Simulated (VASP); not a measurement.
VASP runs on FeO (space group Fm-3m) share one base input (revPBE GGA + U (Dudarev), plane waves, VASP's PBE PAW potentials (set 64)) and change the settings named in each case.

KPOINTS:
```
Automatic mesh
0
Gamma
7 7 7
0 0 0
```

### INCAR
```
LORBIT  =  11   # lm-projected
ISIF  =  2   # forces and stress, cell fixed
GGA  =  RE   # revPBE
ISPIN  =  2   # spin-polarised
NELM  =  100   # most electronic steps
LDAUL  =  2 -1
LWAVE  =  F
ENCUT  =  400   # plane-wave cut-off (eV)
LDAU  =  T
LASPH  =  T
LCHARG  =  F
MAGMOM  =  4.0 -4.0 0.0 0.0
ISMEAR  =  0   # Gaussian
PREC  =  Accurate
SIGMA  =  0.02
LMAXMIX  =  4
LDAUTYPE  =  2   # Dudarev
LDAUU  =  5.3 0
SYSTEM  =  FeO
ALGO  =  Normal   # blocked Davidson
EDIFF  =  1E-6   # SCF stop (eV)
LDAUJ  =  0 0
LREAL  =  F   # projection in real space or not
```

POSCAR:
```
FeO
1
    4.2936280000     2.1468140000     2.1468140000
    2.1468140000     4.2936280000     2.1468140000
    2.1468140000     2.1468140000     4.2936280000
Fe O
2 2
Direct
  0.0000000000   0.0000000000   0.0000000000
  0.5000000000   0.5000000000   0.5000000000
  0.2500000000   0.2500000000   0.2500000000
  0.7500000000   0.7500000000   0.7500000000
```

POTCAR, in this order: Fe O (PBE.64 set). Program: vasp_std.

```tsv
change	E(σ→0) (eV/atom)	pressure (GPa)	−TS (eV)
base run	-5.9086	3.94	-0.0008
EDIFF = 1E-09, ENCUT = 560, KPOINTS 10×10×10 Γ-centred mesh	-5.9003	___	___
ENCUT = 280, ISPIN removed, LDAU removed, LDAUJ removed, LDAUL removed, LDAUTYPE removed, LDAUU removed, the spin start removed, KPOINTS 8×8×8 Γ-centred mesh	-6.4815	-73.31	-0.0045
ENCUT = 280, GGA removed, ISPIN removed, LDAU removed, LDAUJ removed, LDAUL removed, LDAUTYPE removed, LDAUU removed, the spin start removed, SIGMA = 0.136, KPOINTS 4×4×4 Γ-centred mesh, POTCAR Fe O (LDA.64 set)	-7.7140	-91.75	-0.1582
ENCUT = 200, KPOINTS 8×8×8 Γ-centred mesh	-6.0142	-197.73	-0.0005
ENCUT = 240, KPOINTS 1×1×1 Γ-centred mesh	-5.1752	-88.28	0.0000
ENCUT = 240, ISMEAR = 1, ISPIN removed, LDAU removed, LDAUJ removed, LDAUL removed, LDAUTYPE removed, LDAUU removed, the spin start removed, SIGMA = 0.2, KPOINTS 3×3×3 Γ-centred mesh	-6.6123	-125.71	0.0019
```

Question: Complete the blanks.

Answer: 
- EDIFF = 1E-09, ENCUT = 560, KPOINTS 10×10×10 Γ-centred mesh, pressure (GPa): 9.32
- EDIFF = 1E-09, ENCUT = 560, KPOINTS 10×10×10 Γ-centred mesh, −TS (eV): -0.0006

Energies of different potentials or functionals have different zeros.  At 400 eV the pressure can carry a Pulay error. At 200 to 280 eV this error is large, and the strongly negative pressures there can't be read as physical stresses. Runs with ISPIN removed are non-magnetic, which is not the ground state of FeO.

Left out are runs that ran out of time, are held back, or changed the cell or the kind of run, fixed moments of cells without a moment, rows past the twelfth, gaps on odd meshes, pressures of charged cells and columns that move by less than the noise.

The structure is a typed FeO crystal. The cell was not relaxed at this level, its lattice was scaled by up to 2.5 %. The runs with U on dense meshes have a nonzero −TS at a small smearing, so they are gapless, while real FeO is an insulator: they may be in a metastable orbital state.
